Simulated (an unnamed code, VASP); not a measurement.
# TiSeS (2H TiSSe monolayer): VASP beside the unnamed code

One calculation is typed for both programs; each brings its own data sets. How far apart do they land? Of the first pair: The structure shown is the start of the unnamed-code relaxation below; VASP solves that cell, so the two are compared at the walk's first step.

Calculated with the unnamed code; plane waves, with VASP 6.6.1 beside it; PBE.

### Step 1. The starting structure

The cell holds 3 atoms: 1 Ti, 1 S and 1 Se. Its edges and angles: a = 3.422 Å, b = 3.422 Å, c = 16.530 Å, α = 90.0°, β = 90.0°, γ = 120.0°. As first built, before any earlier steps moved the atoms or strained the cell (in the runner's words): own sheet built from covalent radii; start for a relaxation. Vacuum lies along c.

### Step 2. The unnamed code: relaxation, PBE

The unnamed code runs on its PAW soft_1 files.

The two programs are compared at the cell with which this relaxation starts, whose forces are those of its first step.

input.yaml

```yaml
crystal:
  lattice:
    - [3.4224903586, 0.0, 0.0]
    - [-1.7112451793, 2.9639635947, 0.0]
    - [0.0, 0.0, 16.53]
  atoms:
    - { symbol: Ti, position: [0.0, 0.0, 0.5057189634] }
    - { symbol: S, position: [0.3333333333, 0.6666666667, 0.59132892] }
    - { symbol: Se, position: [0.3333333333, 0.6666666667, 0.4029521066] }
kpoints:
  mp_grid: { grid: [8, 8, 1] }
scf:
  occupations: { method: fermi_dirac, width: 0.05 }
  max_iter: 100
  lower_state_search: "off"
hamiltonian:
  xc: pbe
  pseudopotentials: { kind: paw, paw: { folder: soft_1 } }
relax:
  adjacent_minimum: "off"
  f_tol: 0.01
  max_steps: 60
  cell: { fix: [c, alpha, beta] }
```

Command:

```
$ dft run input.yaml --threads 4 --pin off --max-ram 10240MiB --backend cpu --events-out ev --progress --plain --runs-dir out
```

Numbers of over 12 decimals in the logs are rounded to 6 here.

What it wrote:

```text
Engine: dft, x86_64-unknown-linux-gnu
Pseudopotentials: kind: paw
Pseudopotential: Ti, paw, valence charge 12, recommended cutoff 420 eV (normal), soft_1/Ti.paw
Pseudopotential: S, paw, valence charge 6, recommended cutoff 420 eV (normal), soft_1/S.paw
Pseudopotential: Se, paw, valence charge 16, recommended cutoff 420 eV (normal), soft_1/Se.paw
Functional definition: PBE
  parameter kappa = 0.804
  parameter beta = 0.066725
  exchange = pbe_x(kappa = kappa, mu = beta*pi^2/3)
  correlation = pbe_c(beta = beta)
Crystal: 3 atoms, lattice volume = 167.683 Å³
Basis set: ecut = 420 eV, 3271 PW (Γ), exchange–correlation on 48×48×240 points (8 copies of the dense FFT grid, shifted against one another)
Bands: 21, of which v1, the nominal top of the filled ones, is band 17 counted from 1 (16 counted from 0)
Symmetry: 6 space group operations
Space group: P3m1 (ITA 156), of the structure as read, at distance tolerance 5.5e-5 Å
k-points: 10 of 64 (time reversal used)
Non-local potential: Ti, projectors of the file, l = 0: 3, l = 1: 2, l = 2: 3, l = 3: 1
Non-local potential: S, projectors of the file, l = 0: 2, l = 1: 2, l = 2: 1
Non-local potential: Se, projectors of the file, l = 0: 2, l = 1: 2, l = 2: 3, l = 3: 1
PAW form: soft (Blöchl's): semilocal exchange-correlation on the pseudo side does not see the compensation charge
PAW one-centre angular grid: Ti, 590 points (default); XC on 64 Gauss nodes
PAW one-centre angular grid: S, 110 points (default); XC on 64 Gauss nodes
PAW one-centre angular grid: Se, 590 points (default); XC on 64 Gauss nodes
Initial density: superposition of atomic densities (neutral atoms: chi_scale 0, normalization atom)
Initial wavefunctions: pseudopotential atomic-orbital guess
Functional: x = pbe(κ = 0.804, μ = 0.219515), c = pbe(β = 0.066725)
SCF iter   1: F=—  HF=-8874.703178 eV  |F-HF|=—  |Δ(HF+E_count)|=         —  Δρ=3.56e-2  dr2=2.72e0  ethr=3.10e-3  ⟨swp⟩=9.2  Hψ=1232  notcnv=0
preconditioner: auto → none  [insulator: Δε(μ)=0.715 eV  Ē_g=7.449 eV  σ=0.050 eV  W_gap=1.00  n_scr=10 (ndim 8)  ℏωp=11.5 eV  f_vac=0.595  D(μ)=0.00/eV (n_scr^D=0)  ε∞_Penn≈3.4]
SCF iter   2: F=—  HF=-8875.393512 eV  |F-HF|=—  |Δ(HF+E_count)|=   6.90e-1  Δρ=7.37e-2  dr2=1.90e1  ethr=3.10e-3  ⟨swp⟩=4.3  Hψ=567  notcnv=0  recentre
preconditioner: auto → LDOS  [insulator: Δε(μ)=0.126 eV  Ē_g=5.982 eV  σ=0.050 eV  W_gap=0.55  n_scr=10 (ndim 8)  ℏωp=11.5 eV  f_vac=0.605  D(μ)=3.16/eV (n_scr^D=8)  ε∞_Penn≈4.7  β→1.0]
SCF iter   3: F=—  HF=-8874.289421 eV  |F-HF|=—  |Δ(HF+E_count)|=    1.10e0  Δρ=2.23e-2  dr2=1.06e0  ethr=3.10e-3  ⟨swp⟩=3.5  Hψ=493  notcnv=0
SCF iter   4: F=—  HF=-8874.092409 eV  |F-HF|=—  |Δ(HF+E_count)|=   1.97e-1  Δρ=3.91e-3  dr2=3.74e-2  ethr=3.10e-3  ⟨swp⟩=2.5  Hψ=361  notcnv=0
SCF iter   5: F=—  HF=-8874.090040 eV  |F-HF|=—  |Δ(HF+E_count)|=   2.37e-3  Δρ=1.10e-3  dr2=1.07e-2  ethr=1.10e-4  ⟨swp⟩=2.5  Hψ=335  notcnv=0
SCF iter   6: F=—  HF=-8874.089128 eV  |F-HF|=—  |Δ(HF+E_count)|=   9.12e-4  Δρ=3.72e-4  dr2=2.01e-4  ethr=3.15e-5  ⟨swp⟩=2.2  Hψ=263  notcnv=0
SCF iter   7: F=—  HF=-8874.089295 eV  |F-HF|=—  |Δ(HF+E_count)|=   1.67e-4  Δρ=1.03e-4  dr2=4.25e-5  ethr=5.91e-7  ⟨swp⟩=3.2  Hψ=367  notcnv=0
SCF iter   8: F=—  HF=-8874.089258 eV  |F-HF|=—  |Δ(HF+E_count)|=   3.75e-5  Δρ=3.65e-5  dr2=4.96e-6  ethr=1.25e-7  ⟨swp⟩=2.5  Hψ=294  notcnv=0
SCF iter   9: F=—  HF=-8874.089259 eV  |F-HF|=—  |Δ(HF+E_count)|=   7.23e-7  Δρ=1.14e-5  dr2=2.38e-7  ethr=1.46e-8  ⟨swp⟩=2.0  Hψ=272  notcnv=0
SCF iter  10: F=-8874.089259 eV  HF=-8874.089259 eV  |F-HF|=8.43e-9  |Δ(HF+E_count)|=   5.78e-8  Δρ=2.60e-6  dr2=2.08e-8  ethr=2.94e-10  ⟨swp⟩=5.5  Hψ=784  notcnv=0
SCF 1 converged in 10 iterations: F = -8874.089259 eV  dr2 = 2.08e-8
  greatest PAW one-centre occupation: 1.000 electrons in one spin orbital (limit 2), on the Se atom at site 2 (counted from 0), in its partial waves of l = 2
relax step   1: F+E_penalty+E_count = -8874.08925871 eV  Δ(F+E_penalty+E_count) = +0.000e0 eV  max|allowed force component| = 3.329e-2 eV/Å  Δτ_max = 0.0000 Å  P = -0.017 GPa  Ω = 167.683 Å³  fix = [c, alpha, beta]  reactions: c +0.011 GPa  (10 SCF iters, dr2 threshold 1.00e-7 eV, accepted)
[...]
relax step   2: F+E_penalty+E_count = -8874.08928508 eV  Δ(F+E_penalty+E_count) = -2.637e-5 eV  max|allowed force component| = 2.361e-2 eV/Å  Δτ_max = 0.0031 Å  P = -0.022 GPa  Ω = 167.451 Å³  energy of the carried Pulay correction = +1.293e-5 eV  fix = [c, alpha, beta]  reactions: c -0.065 GPa  (7 SCF iters, dr2 threshold 6.93e-8 eV, accepted)
[...]
relax step   3: F+E_penalty+E_count = -8874.08931945 eV  Δ(F+E_penalty+E_count) = -3.437e-5 eV  max|allowed force component| = 4.372e-3 eV/Å  Δτ_max = 0.0020 Å  P = +0.007 GPa  Ω = 167.522 Å³  energy of the carried Pulay correction = +8.983e-6 eV  fix = [c, alpha, beta]  reactions: c +0.009 GPa  (6 SCF iters, dr2 threshold 3.48e-8 eV, accepted)
[...]
relax step   4: F+E_penalty+E_count = -8874.08930735 eV  Δ(F+E_penalty+E_count) = +1.210e-5 eV  max|allowed force component| = 4.376e-3 eV/Å  Δτ_max = 0.0000 Å  P = +0.008 GPa  Ω = 167.522 Å³  fix = [c, alpha, beta]  reactions: c +0.009 GPa  stress off target by 6.60e-3 GPa on what of the cell is left free  SCF on the basis re-selected at this cell (its energy is not comparable with the rows above)  (6 SCF iters)
basis re-selected at this cell: Δ(F+E_penalty+E_count) = +1.210e-5 eV, ΔP = +0.000 GPa vs the last step (what re-selecting the basis moved, of the pressure what is left beyond the Pulay correction that the steps carried, after the strain that the cell walked since its last selection, with what the two solves' SCF thresholds leave and, on support functions, any second-order correction that the steps lacked; it is no m [...]
SCF converged after 6 iterations
Free energy (F): -8874.089307 eV
Harris-Foulkes:  -8874.089307 eV  (|F-HF|=1.09e-11)
Internal energy: -8874.088983 eV  (E = F + TS)
E sigma→0 (E₀):  -8874.089145 eV
Entropy (-TS):   -0.000325 eV (-0.108 meV/atom)
Fermi energy:    -0.787679 eV
--- Per-component energies (eV) ---
  E_band       = -883.795135
  E_kinetic    = 495.616895
  E_local      = -18923.828880  (includes V_loc(G=0)·N_el)
  E_nonlocal   = -260.055358
  E_hartree    = 9246.512882
  E_xc         = -290.297789
  E_vxc        = -318.646606  (∫ρ·V_xc dr)
  E_paw        = -3779.801940  (= ΣΔE_a)
  E_vpaw       = -369.906575  (= ΣTr[D̂ρ^β])
  E_aug_tail   = -0.000447  (compensation charges beyond the density's cutoff)
  E_ewald      = 4637.765654
  E_smearing   = -0.000325  (= −TS)
  E_closure    = -0.000000  (closes the sum)
  Σ components = -8874.089307   (vs F -8874.089307, Δ=0.00e0)
--- Forces (eV/Å), atoms counted from 1 ---
  atom   1  Ti     0.00000000    -0.00000000    -0.00220887
  atom   2  S      0.00000000    -0.00000000     0.00437538
  atom   3  Se     0.00000000     0.00000000    -0.00216747
  max |Σ_I F_I| component: 9.60e-7 eV/Å
--- Stress (GPa, compression-positive) ---
        0.006600      -0.000000      -0.000000
       -0.000000       0.006600       0.000000
       -0.000000      -0.000000       0.009384
  P = ⅓ Tr σ = 0.0075 GPa (0.075 kbar)
--- Relaxed structure (3 steps of the walk, 3 accepted, 1 SCFs on fresh bases) ---
  F+E_penalty+E_count = -8874.08930735 eV   max|allowed force component| = 4.376e-3 eV/Å   (the final SCF, on the basis selected at the relaxed cell)
  cell:  # Å, volume = 167.5218 Å³
    - [3.420850, 0.0, 0]
    - [-1.710425, 2.962543, 0]
    - [0, 0, 16.53]
  atoms:
    - { symbol: Ti, position: [0, -3.700743415524895e-17, 0.505818] }
    - { symbol: S, position: [0.333333, 0.666667, 0.591295] }
    - { symbol: Se, position: [0.333333, 0.666667, 0.402886] }
```

Run time: 3.3 s. Hardware: 4 threads of Intel Xeon Platinum 8488C (Sapphire Rapids), shared host; peak memory 0.46 GiB.

### Step 3. VASP: single point, PBE, start cell, pair 1

The same cell, functional, mesh and smearing now go to VASP, with its own data sets.

Lines of VASP's logs that name or quote its potential files are left out.

INCAR

```
SYSTEM = TiSeS
PREC = Accurate
ENCUT = 400
EDIFF = 1E-06
NELM = 120
ISMEAR = -1
SIGMA = 0.05
LREAL = .FALSE.
ALGO = Normal
GGA = PE
NBANDS = 18
LASPH = .TRUE.
LORBIT = 11
LWAVE = .FALSE.
LCHARG = .FALSE.
ISIF = 2
GGA_COMPAT = .FALSE.
EFERMI = MIDGAP
```

POSCAR

```
TiSeS
1.0
    3.4224900000      0.0000000000      0.0000000000
   -1.7112450000      2.9639640000      0.0000000000
    0.0000000000      0.0000000000     16.5300000000
Ti S Se
1 1 1
Direct
    0.0000000000      0.0000000000      0.5057189353
    0.3333333333      0.6666666667      0.5913289171
    0.3333333333      0.6666666667      0.4029520871
```

KPOINTS

```
Automatic mesh
0
Gamma
8 8 1
0 0 0
```

PAW data sets: Ti_sv, S and Se (PBE family, release 64).

Command:

```
$ mpirun -np 1 vasp_std
```

What it wrote:

```text
[banner, memory and clock lines left out]
running    1 mpi-ranks, on    1 nodes
 distrk:  each k-point on    1 cores,    1 groups
 distr:  one band on    1 cores,    1 groups

 POSCAR found type information on POSCAR TiS Se
 POSCAR found :  3 types and       3 ions
 LDA part: xc-table for (Slater+PW92), standard interpolation
 POSCAR, INCAR and KPOINTS ok, starting setup
 FFT: planning ... GRIDC
 FFT: planning ... GRID_SOFT
 FFT: planning ... GRID
 WAVECAR not read
 entering main loop
       N       E                     dE             d eps       ncg     rms          rms(c)
DAV:   1     0.149519665382E+03    0.14952E+03   -0.10411E+04   440   0.931E+02
DAV:   2    -0.712433361629E+00   -0.15023E+03   -0.14686E+03   460   0.249E+02
DAV:   3    -0.209756508923E+02   -0.20263E+02   -0.19868E+02   582   0.805E+01
DAV:   4    -0.220096090131E+02   -0.10340E+01   -0.10315E+01   502   0.173E+01
DAV:   5    -0.220765654587E+02   -0.66956E-01   -0.66940E-01   548   0.361E+00    0.132E+01
DAV:   6    -0.207977318181E+02    0.12788E+01   -0.37902E+01   466   0.453E+01    0.146E+01
DAV:   7    -0.193354327415E+02    0.14623E+01   -0.39790E+01   494   0.397E+01    0.647E+00
DAV:   8    -0.187070923843E+02    0.62834E+00   -0.33663E+00   414   0.146E+01    0.181E+00
DAV:   9    -0.187399993303E+02   -0.32907E-01   -0.21776E-01   492   0.293E+00    0.164E+00
DAV:  10    -0.187116613370E+02    0.28338E-01   -0.13318E-01   440   0.277E+00    0.395E-01
DAV:  11    -0.187115321313E+02    0.12921E-03   -0.41539E-03   460   0.471E-01    0.196E-01
DAV:  12    -0.187109639750E+02    0.56816E-03   -0.15946E-03   492   0.247E-01    0.573E-02
DAV:  13    -0.187108138937E+02    0.15008E-03   -0.42794E-04   446   0.103E-01    0.296E-02
DAV:  14    -0.187107870977E+02    0.26796E-04   -0.39000E-05   484   0.448E-02    0.234E-02
DAV:  15    -0.187108125532E+02   -0.25456E-04   -0.17705E-04   388   0.926E-02    0.219E-02
DAV:  16    -0.187108409215E+02   -0.28368E-04   -0.30665E-05   462   0.433E-02    0.120E-02
DAV:  17    -0.187109048410E+02   -0.63920E-04   -0.66840E-06   426   0.181E-02    0.101E-02
DAV:  18    -0.187109567723E+02   -0.51931E-04   -0.20357E-05   466   0.337E-02    0.572E-03
DAV:  19    -0.187110043003E+02   -0.47528E-04   -0.34126E-06   370   0.144E-02    0.225E-03
DAV:  20    -0.187110296162E+02   -0.25316E-04   -0.12327E-06   352   0.709E-03    0.185E-03
DAV:  21    -0.187110418834E+02   -0.12267E-04   -0.97801E-07   332   0.634E-03    0.854E-04
DAV:  22    -0.187110445001E+02   -0.26167E-05   -0.14062E-07   318   0.216E-03    0.449E-04
DAV:  23    -0.187110450951E+02   -0.59498E-06   -0.21443E-08   224   0.794E-04
   1 F= -.18711045E+02 E0= -.18710889E+02  d E =-.312518E-03
```

[end of part 1 of 2]

[Lines on the potential files, build, host, timing and source positions are cut from VASP's logs without a mark.]

[Logs are printed without paths, hosts, clocks, repeated set-up lines and the standing remarks that a program may print on its own settings, such as how far it seeks lower states.]

[Hosts, paths, dates, database ids (printed as entryN), source tags and the programs' standing remarks are cut or masked in the printed files.]

[VASP runs that did not converge can be left out without a line of their own.]
